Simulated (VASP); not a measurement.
All values below come from PBE GGA, VASP's PBE PAW potentials (set 64) (plane waves; VASP).

A VASP calculation is set up with these files.

### INCAR
```
! general
SYSTEM =Mg32O31
PREC   =Normal
ENCUT  =400
LREAL  =Auto
LASPH  =.True.
ISYM   =0
NELECT =251.0

! electronic loop
EDIFF  =1E-5
NELM   =100
NELMIN =4
ALGO   =Fast

! smearing
ISMEAR =0
SIGMA  =0.05

! functional
GGA    =PE

! spin
ISPIN  =2
MAGMOM =63*0.0476
NUPDOWN=3

! ions
IBRION =2
NSW    =60
ISIF   =2
EDIFFG =-0.03

! output
LWAVE  =.True.
LCHARG =.False.
LORBIT =10
```

**POSCAR**
```
Mg32O31
1
    8.4869590160     0.0000000000     0.0000000000
    0.0000000000     8.4869590160    -0.0000000000
   -0.0000000000    -0.0000000000     8.4869590160
Mg O
32 31
Direct
  0.5000000000   0.0000000000   0.0000000000
  0.7500000000   0.2500000000   0.0000000000
  0.7500000000   0.0000000000   0.2500000000
  0.0000000000   0.0000000000   0.0000000000
  0.2500000000   0.2500000000   0.0000000000
  0.5032440000   0.5005790000   0.9959410000
  0.7500000000   0.7500000000   0.0000000000
  0.2500000000   0.0000000000   0.2500000000
  0.5040430000   0.2512530000   0.2494700000
  0.7442790000   0.4957190000   0.2517260000
  0.5000000000   0.0000000000   0.5000000000
  0.7500000000   0.2500000000   0.5000000000
  0.7500000000   0.0000000000   0.7500000000
  0.0000000000   0.5000000000   0.0000000000
  0.2500000000   0.7500000000   0.0000000000
  0.0000000000   0.2500000000   0.2500000000
  0.2507990000   0.5001270000   0.2500800000
  0.4944810000   0.7464180000   0.2471840000
  0.0000000000   0.0000000000   0.5000000000
  0.2500000000   0.2500000000   0.5000000000
  0.5042110000   0.4941880000   0.4955420000
  0.7500000000   0.7500000000   0.5000000000
  0.2500000000   0.0000000000   0.7500000000
  0.5000000000   0.2500000000   0.7500000000
  0.7500000000   0.5000000000   0.7500000000
  0.0000000000   0.7500000000   0.2500000000
  0.0000000000   0.5000000000   0.5000000000
  0.2500000000   0.7500000000   0.5000000000
  0.0000000000   0.2500000000   0.7500000000
  0.2500000000   0.5000000000   0.7500000000
  0.5000000000   0.7500000000   0.7500000000
  0.0000000000   0.7500000000   0.7500000000
  0.7453980000   0.2513160000   0.2475820000
  0.0000000000   0.5000000000   0.2500000000
  0.0000000000   0.2500000000   0.5000000000
  0.2467890000   0.2503550000   0.2522790000
  0.7529740000   0.7502930000   0.2536320000
  0.0000000000   0.0000000000   0.2500000000
  0.4956760000   0.2479830000   0.4960850000
  0.7524040000   0.5058400000   0.5016240000
  0.0000000000   0.7500000000   0.5000000000
  0.7500000000   0.2500000000   0.7500000000
  0.0000000000   0.5000000000   0.7500000000
  0.0000000000   0.2500000000   0.0000000000
  0.2505870000   0.7521840000   0.2514740000
  0.5000000000   0.0000000000   0.2500000000
  0.2508870000   0.4967730000   0.5001430000
  0.4995180000   0.7505200000   0.5009090000
  0.7500000000   0.0000000000   0.5000000000
  0.2500000000   0.2500000000   0.7500000000
  0.5000000000   0.5000000000   0.7500000000
  0.7500000000   0.7500000000   0.7500000000
  0.0000000000   0.0000000000   0.7500000000
  0.5002490000   0.2467740000   0.0005060000
  0.7547770000   0.5002320000   0.0051890000
  0.0000000000   0.7500000000   0.0000000000
  0.2500000000   0.0000000000   0.5000000000
  0.2500000000   0.7500000000   0.7500000000
  0.5000000000   0.0000000000   0.7500000000
  0.2534430000   0.4962120000   0.0054160000
  0.4946360000   0.7475430000   0.9946210000
  0.7500000000   0.0000000000   0.0000000000
  0.2500000000   0.0000000000   0.0000000000
```

### KPOINTS
```
K-points
0
G
 1 1 1
0 0 0
```

POTCAR, in this order: Mg O (PBE.64 set). Program: vasp_gam.

Output

File OSZICAR:
```
...
   3 F= -.35851543E+03 E0= -.35851543E+03  d E =-.437654E+00  mag=     3.0000
       N       E                     dE             d eps       ncg     rms          rms(c)
DAV:   1    -0.358558182557E+03   -0.42759E-01   -0.30182E+01   672   0.154E+01    0.771E-01
RMM:   2    -0.358612240298E+03   -0.54058E-01   -0.61673E-01   632   0.206E+00    0.389E-01
RMM:   3    -0.358610664095E+03    0.15762E-02   -0.35804E-02   634   0.518E-01    0.279E-01
RMM:   4    -0.358608879854E+03    0.17842E-02   -0.13251E-02   632   0.268E-01    0.122E-01
RMM:   5    -0.358609205917E+03   -0.32606E-03   -0.15663E-03   635   0.870E-02    0.722E-02
RMM:   6    -0.358609119400E+03    0.86517E-04   -0.59573E-04   630   0.477E-02    0.399E-02
RMM:   7    -0.358609127778E+03   -0.83784E-05   -0.14258E-04   602   0.254E-02    0.235E-02
RMM:   8    -0.358609135425E+03   -0.76460E-05   -0.75978E-05   529   0.157E-02
   4 F= -.35860914E+03 E0= -.35860914E+03  d E =-.937028E-01  mag=     3.0000
       N       E                     dE             d eps       ncg     rms          rms(c)
DAV:   1    -0.358609013119E+03    0.11466E-03   -0.72321E+00   680   0.753E+00    0.370E-01
RMM:   2    -0.358621754085E+03   -0.12741E-01   -0.14603E-01   632   0.100E+00    0.182E-01
RMM:   3    -0.358621406585E+03    0.34750E-03   -0.81662E-03   634   0.250E-01    0.128E-01
RMM:   4    -0.358620915216E+03    0.49137E-03   -0.28662E-03   634   0.125E-01    0.503E-02
RMM:   5    -0.358620953549E+03   -0.38333E-04   -0.27750E-04   627   0.397E-02    0.246E-02
RMM:   6    -0.358620945492E+03    0.80572E-05   -0.14257E-04   601   0.240E-02    0.142E-02
RMM:   7    -0.358620948543E+03   -0.30515E-05   -0.24439E-05   410   0.110E-02
   5 F= -.35862095E+03 E0= -.35862095E+03  d E =-.105516E+00  mag=     3.0000
       N       E                     dE             d eps       ncg     rms          rms(c)
DAV:   1    -0.358634027016E+03   -0.13082E-01   -0.55579E+00   688   0.690E+00    0.349E-01
RMM:   2    -0.358644100239E+03   -0.10073E-01   -0.11151E-01   632   0.914E-01    0.188E-01
RMM:   3    -0.358643624537E+03    0.47570E-03   -0.65335E-03   635   0.230E-01    0.135E-01
RMM:   4    -0.358643659302E+03   -0.34765E-04   -0.29871E-03   632   0.123E-01    0.568E-02
RMM:   5    -0.358643713752E+03   -0.54450E-04   -0.33550E-04   625   0.411E-02    0.290E-02
RMM:   6    -0.358643702027E+03    0.11725E-04   -0.17088E-04   601   0.258E-02    0.168E-02
RMM:   7    -0.358643702945E+03   -0.91849E-06   -0.34282E-05   438   0.135E-02
   6 F= -.35864370E+03 E0= -.35864370E+03  d E =-.227544E-01  mag=     3.0000
       N       E                     dE             d eps       ncg     rms          rms(c)
DAV:   1    -0.358643757215E+03   -0.55188E-04   -0.28509E+00   688   0.494E+00    0.243E-01
RMM:   2    -0.358648846556E+03   -0.50893E-02   -0.56966E-02   632   0.654E-01    0.127E-01
RMM:   3    -0.358648653809E+03    0.19275E-03   -0.32181E-03   635   0.163E-01    0.914E-02
RMM:   4    -0.358648608527E+03    0.45282E-04   -0.14033E-03   633   0.862E-02    0.365E-02
RMM:   5    -0.358648624787E+03   -0.16260E-04   -0.13957E-04   601   0.276E-02    0.184E-02
RMM:   6    -0.358648621356E+03    0.34315E-05   -0.83644E-05   569   0.179E-02
   7 F= -.35864862E+03 E0= -.35864862E+03  d E =-.276728E-01  mag=     3.0000
       N       E                     dE             d eps       ncg     rms          rms(c)
DAV:   1    -0.358653115734E+03   -0.44909E-02   -0.57911E+00   672   0.702E+00    0.350E-01
RMM:   2    -0.358663188800E+03   -0.10073E-01   -0.11131E-01   632   0.913E-01    0.162E-01
RMM:   3    -0.358662879442E+03    0.30936E-03   -0.64674E-03   634   0.230E-01    0.114E-01
RMM:   4    -0.358662928108E+03   -0.48666E-04   -0.22459E-03   633   0.108E-01    0.419E-02
RMM:   5    -0.358662976674E+03   -0.48566E-04   -0.27285E-04   624   0.373E-02    0.195E-02
RMM:   6    -0.358662975052E+03    0.16224E-05   -0.67518E-05   535   0.165E-02
   8 F= -.35866298E+03 E0= -.35866298E+03  d E =-.143537E-01  mag=     3.0000
       N       E                     dE             d eps       ncg     rms          rms(c)
DAV:   1    -0.358661645953E+03    0.13307E-02   -0.27418E+00   672   0.483E+00    0.233E-01
RMM:   2    -0.358666315594E+03   -0.46696E-02   -0.52121E-02   632   0.626E-01    0.106E-01
RMM:   3    -0.358666203750E+03    0.11184E-03   -0.29696E-03   634   0.157E-01    0.748E-02
RMM:   4    -0.358666178293E+03    0.25457E-04   -0.97258E-04   633   0.723E-02    0.270E-02
RMM:   5    -0.358666198976E+03   -0.20683E-04   -0.11811E-04   597   0.248E-02    0.122E-02
RMM:   6    -0.358666199733E+03   -0.75734E-06   -0.29819E-05   420   0.108E-02
   9 F= -.35866620E+03 E0= -.35866620E+03  d E =-.175784E-01  mag=     3.0000
       N       E                     dE             d eps       ncg     rms          rms(c)
DAV:   1    -0.358668602265E+03   -0.24033E-02   -0.30075E+00   680   0.502E+00    0.253E-01
RMM:   2    -0.358673984584E+03   -0.53823E-02   -0.58143E-02   632   0.654E-01    0.116E-01
RMM:   3    -0.358673894243E+03    0.90341E-04   -0.32949E-03   633   0.164E-01    0.796E-02
RMM:   4    -0.358673921328E+03   -0.27086E-04   -0.10445E-03   633   0.753E-02    0.309E-02
RMM:   5    -0.358673942146E+03   -0.20818E-04   -0.12764E-04   598   0.262E-02    0.133E-02
RMM:   6    -0.358673942818E+03   -0.67184E-06   -0.38227E-05   444   0.126E-02
  10 F= -.35867394E+03 E0= -.35867394E+03  d E =-.774309E-02  mag=     3.0000
       N       E                     dE             d eps       ncg     rms          rms(c)
DAV:   1    -0.358672789988E+03    0.11522E-02   -0.18303E+00   688   0.392E+00    0.195E-01
RMM:   2    -0.358676029493E+03   -0.32395E-02   -0.35050E-02   632   0.507E-01    0.885E-02
RMM:   3    -0.358675982999E+03    0.46494E-04   -0.19724E-03   633   0.127E-01    0.609E-02
RMM:   4    -0.358675986914E+03   -0.39150E-05   -0.61130E-04   633   0.580E-02    0.237E-02
RMM:   5    -0.358675999571E+03   -0.12657E-04   -0.75680E-05   551   0.202E-02    0.101E-02
RMM:   6    -0.358676000200E+03   -0.62879E-06   -0.22081E-05   408   0.947E-03
  11 F= -.35867600E+03 E0= -.35867600E+03  d E =-.980047E-02  mag=     3.0000
       N       E                     dE             d eps       ncg     rms          rms(c)
DAV:   1    -0.358675892302E+03    0.10727E-03   -0.19022E+00   672   0.399E+00    0.203E-01
RMM:   2    -0.358679260399E+03   -0.33681E-02   -0.38270E-02   632   0.531E-01    0.955E-02
RMM:   3    -0.358679170810E+03    0.89589E-04   -0.21528E-03   633   0.133E-01    0.677E-02
RMM:   4    -0.358679111385E+03    0.59425E-04   -0.79682E-04   633   0.667E-02    0.248E-02
RMM:   5    -0.358679121631E+03   -0.10246E-04   -0.93863E-05   575   0.214E-02    0.116E-02
RMM:   6    -0.358679121887E+03   -0.25592E-06   -0.37506E-05   464   0.122E-02
  12 F= -.35867912E+03 E0= -.35867912E+03  d E =-.312169E-02  mag=     3.0000
       N       E                     dE             d eps       ncg     rms          rms(c)
DAV:   1    -0.358679122117E+03   -0.48596E-06   -0.23046E-03   736   0.138E-01    0.797E-03
RMM:   2    -0.358679126390E+03   -0.42726E-05   -0.44704E-05   488   0.182E-02    0.403E-03
RMM:   3    -0.358679126401E+03   -0.10668E-07   -0.29629E-06   368   0.472E-03    0.261E-03
RMM:   4    -0.358679126432E+03   -0.31321E-07   -0.45041E-07   206   0.203E-03
  13 F= -.35867913E+03 E0= -.35867913E+03  d E =-.312623E-02  mag=     3.0000
       N       E                     dE             d eps       ncg     rms          rms(c)
DAV:   1    -0.358679144356E+03   -0.17955E-04   -0.72379E-01   688   0.245E+00    0.124E-01
RMM:   2    -0.358680452281E+03   -0.13079E-02   -0.14424E-02   632   0.323E-01    0.555E-02
RMM:   3    -0.358680432726E+03    0.19555E-04   -0.80213E-04   633   0.807E-02    0.386E-02
RMM:   4    -0.358680412130E+03    0.20596E-04   -0.26433E-04   633   0.382E-02    0.142E-02
RMM:   5    -0.358680415400E+03   -0.32698E-05   -0.28736E-05   425   0.124E-02
  14 F= -.35868042E+03 E0= -.35868042E+03  d E =-.128897E-02  mag=     3.0000
```

**OUTCAR**
```
------------------------ aborting loop because EDIFF is reached ----------------------------------------
  FORCE on cell =-STRESS in cart. coord.  units (eV):
  Direction    XX          YY          ZZ          XY          YZ          ZX
  --------------------------------------------------------------------------------------
  Total        5.6702034      5.7637662      5.8077195     -2.9195844     -3.0527428      2.9490555
  in kB       14.8611666     15.1063877     15.2215857     -7.6520059     -8.0010039      7.7292475
  external PRESSURE =      15.0630467 kB  Pullay stress =       0.0000000 kB
  volume of cell :      611.30
      direct lattice vectors                 reciprocal lattice vectors
     8.486959016  0.000000000  0.000000000     0.117827834  0.000000000  0.000000000
     0.000000000  8.486959016  0.000000000     0.000000000  0.117827834  0.000000000
     0.000000000  0.000000000  8.486959016     0.000000000  0.000000000  0.117827834
  FREE ENERGIE OF THE ION-ELECTRON SYSTEM (eV)
  ---------------------------------------------------
  free  energy   TOTEN  =      -358.6804153999 eV

  energy  without entropy=     -358.6804153999  energy(sigma->0) =     -358.68041540

 total charge

# of ion       s       p       d       tot
------------------------------------------
    1        0.153   0.176   0.076   0.405
    2        0.153   0.174   0.076   0.403
    3        0.153   0.175   0.076   0.404
    4        0.153   0.173   0.075   0.401
    5        0.153   0.174   0.076   0.403
    6        0.161   0.173   0.068   0.402
    7        0.153   0.174   0.076   0.402
    8        0.153   0.175   0.076   0.404
    9        0.161   0.173   0.068   0.402
   10        0.160   0.173   0.068   0.401
   11        0.153   0.176   0.076   0.405
   12        0.153   0.169   0.072   0.394
   13        0.153   0.173   0.075   0.401
   14        0.153   0.175   0.076   0.405
   15        0.153   0.169   0.072   0.394
   16        0.153   0.175   0.076   0.404
   17        0.160   0.173   0.068   0.401
   18        0.161   0.173   0.068   0.402
   19        0.153   0.173   0.075   0.401
   20        0.153   0.174   0.076   0.403
   21        0.161   0.173   0.068   0.402
   22        0.153   0.174   0.076   0.403
   23        0.153   0.173   0.075   0.401
   24        0.153   0.176   0.076   0.405
   25        0.153   0.175   0.076   0.405
   26        0.153   0.175   0.076   0.405
   27        0.153   0.176   0.076   0.405
   28        0.153   0.174   0.076   0.403
   29        0.153   0.173   0.075   0.401
   30        0.153   0.176   0.076   0.405
   31        0.153   0.176   0.076   0.405
   32        0.153   0.173   0.075   0.401
   33        1.578   3.560   0.000   5.138
   34        1.575   3.568   0.000   5.144
   35        1.575   3.559   0.000   5.133
   36        1.573   3.550   0.000   5.123
   37        1.573   3.550   0.000   5.123
   38        1.573   3.566   0.000   5.139
   39        1.578   3.560   0.000   5.139
   40        1.578   3.560   0.000   5.138
   41        1.574   3.562   0.000   5.136
   42        1.575   3.559   0.000   5.133
   43        1.573   3.566   0.000   5.139
   44        1.574   3.562   0.000   5.136
   45        1.578   3.560   0.000   5.138
   46        1.575   3.569   0.000   5.144
   47        1.573   3.550   0.000   5.123
   48        1.573   3.550   0.000   5.123
   49        1.575   3.559   0.000   5.133
   50        1.574   3.562   0.000   5.136
   51        1.575   3.569   0.000   5.144
   52        1.574   3.562   0.000   5.136
   53        1.576   3.561   0.000   5.137
   54        1.573   3.550   0.000   5.123
   55        1.573   3.550   0.000   5.123
   56        1.575   3.559   0.000   5.133
   57        1.574   3.562   0.000   5.136
   58        1.575   3.559   0.000   5.133
   59        1.573   3.566   0.000   5.139
   60        1.578   3.560   0.000   5.138
   61        1.578   3.560   0.000   5.139
   62        1.574   3.562   0.000   5.136
   63        1.575   3.559   0.000   5.133
--------------------------------------------------
tot         53.757 115.914   2.372 172.044

 magnetization (x)

# of ion       s       p       d       tot
------------------------------------------
    1        0.009   0.001   0.000   0.010
    2        0.008   0.000   0.000   0.009
    3        0.009   0.001   0.000   0.010
    4        0.010   0.000   0.000   0.010
    5        0.008   0.000   0.000   0.009
    6        0.023   0.021   0.006   0.051
    7        0.008   0.000   0.000   0.009
    8        0.009   0.001   0.000   0.010
    9        0.023   0.021   0.006   0.051
   10        0.022   0.021   0.006   0.050
   11        0.009   0.001   0.000   0.010
   12        0.011   0.001   0.000   0.011
   13        0.010   0.000   0.000   0.010
   14        0.009   0.001   0.000   0.010
   15        0.011   0.001   0.000   0.011
   16        0.009   0.001   0.000   0.010
   17        0.023   0.021   0.006   0.050
   18        0.023   0.021   0.006   0.051
...
```
(Selected blocks of OUTCAR.)

File CONTCAR:
```
Mg32O31
   1.00000000000000
     8.4869590160000001    0.0000000000000000    0.0000000000000000
     0.0000000000000000    8.4869590160000001    0.0000000000000000
     0.0000000000000000    0.0000000000000000    8.4869590160000001
  Mg              O
    32    31
Direct
     0.4999256076233349    0.0018179092468043    0.9986337187897467
     0.7501496096487017    0.2498189016992154    0.0016687888793196
     0.7512501702548506    0.9982690849473145    0.2501491299304229
     0.9997857816149555    0.0003738506352012    0.9995609820226498
     0.2497286485926552    0.2514141941601043    0.0000553526867713
     0.4952565296824234    0.5048485147886604    0.9932770898200228
     0.7486558697437283    0.7503228341381600    0.9994799418964507
     0.2487690846544596    0.0013473546282027    0.2499226723775588
     0.5046333120748723    0.2431345252179390    0.2551659445015131
     0.7563377212109766    0.4949667540541310    0.2548593139105688
     0.5001158267127204    0.9977711481417560    0.5014081469293724
     0.7502549153126203    0.2491408601064999    0.5007127154811827
     0.7505470162381978    0.9995061969342250    0.7502199323278226
     0.9981762929749258    0.5002239977743033    0.9987261221042253
     0.2496263297538202    0.7503966243138309    0.9992538327710281
     0.0015847548594243    0.2486281026287683    0.2504801127694501
     0.2436035809885919    0.5045370720883937    0.2451300343839075
     0.4953510686558809    0.7564433562947194    0.2448802852067519
     0.0002681698645522    0.9989436411235691    0.5003253214599563
     0.2512614493947807    0.2491971539418870    0.5005815291946287
     0.5046340284279721    0.4946811322332372    0.5066990689306757
     0.7502030468834124    0.7481109299943765    0.4998814311877310
     0.2493916159114603    0.9999205909168212    0.7497773800737896
     0.4999564707560226    0.2484646133409629    0.7518928319507499
     0.7512054265498075    0.4996708352605436    0.7515782894256268
     0.9983984860547515    0.7508603762437771    0.2494822766737574
     0.0017275927944568    0.4991561618603969    0.5011589837353914
     0.2498289687438425    0.7496913513370198    0.4983046673537170
     0.0002096767323278    0.2492387968963410    0.7506417220091210
     0.2486611185016422    0.4998064086762379    0.7483871031206760
     0.4999272224757727    0.7510824418567666    0.7481527044639091
     0.9996362538767765    0.7501632349026560    0.7492276022401858
     0.7564615272995768    0.2433445436755926    0.2493807256062595
     0.9999560396521658    0.4997093957157819    0.2499582148198106
     0.0018264091215886    0.2494931712631254    0.5002500313933415
     0.2540082667160868    0.2537313141043906    0.2502670605832490
     0.7460862603210844    0.7457655018565241    0.2497835013717216
     0.0000147229285690    0.9997161402168466    0.2499659878718370
     0.4988835002336824    0.2427124876782434    0.5072422809160806
     0.7565162205655634    0.5004441441038393    0.5066147664262844
     0.9999717297208199    0.7490740970606914    0.4992590681429379
     0.7498969147305783    0.2498432408067128    0.7521131179486223
     0.9998968240398731    0.4996419039519442    0.7499361053588317
     0.9999140064695972    0.2503607360667267    0.0006541378200854
     0.2435320741652774    0.7562346883206540    0.2505823553139984
     0.5000482544533059    0.9998490588813459    0.2500464975457443
     0.2539052433143903    0.4994879021476895    0.4958445211638389
     0.4999644829403095    0.7455925338997441    0.4956141146606445
     0.7499866319812165    0.9976376817685791    0.4999440800197418
     0.2501506929355360    0.2500225878171602    0.7502668563015243
     0.4999223229052216    0.4997625410324841    0.7500771788245389
     0.7497377968600692    0.7494521891113033    0.7496579668754657
     0.9999370272694820    0.9997438681213281    0.7499491951694193
     0.5000109650562697    0.2540283762609969    0.0044366935378782
     0.7459876914092916    0.4999438641862827    0.0040978148093658
     0.9981701180495920    0.7499769552555989    0.9997451694773251
     0.2502317315141200    0.9994342532623566    0.4996902094717868
     0.2500720700950347    0.7496269513247455    0.7479479261956909
     0.4999816250366518    0.9997781071628267    0.7500375570811357
     0.2433751622173230    0.4990629306101282    0.9932142370159316
     0.5010175711624129    0.7568730558784642    0.9927538582371240
     0.7498127559717537    0.0001728547108179    0.0003053357496083
     0.2500567132988418    0.0018429733642493    0.0000914056815036
```

At this cut-off the stress carries a Pulay error, which pulls relaxed volumes low. The cell is charged, with a uniform compensating background. The supercell is sampled at Γ alone, which is coarse: total energies, pressure and levels can be off, energies of defects by several tenths of an eV.

The cell is a supercell with a defect, built from MgO (rock salt): vac_O, charge -1. NUPDOWN = 3 holds three unpaired electrons, an excited high-spin state: the lowest empty spin-down level (6.14 eV) lies below the highest filled spin-up level (8.52 eV). The energy and relaxed positions are those of this state, not of the ground state, for which one unpaired electron is expected.
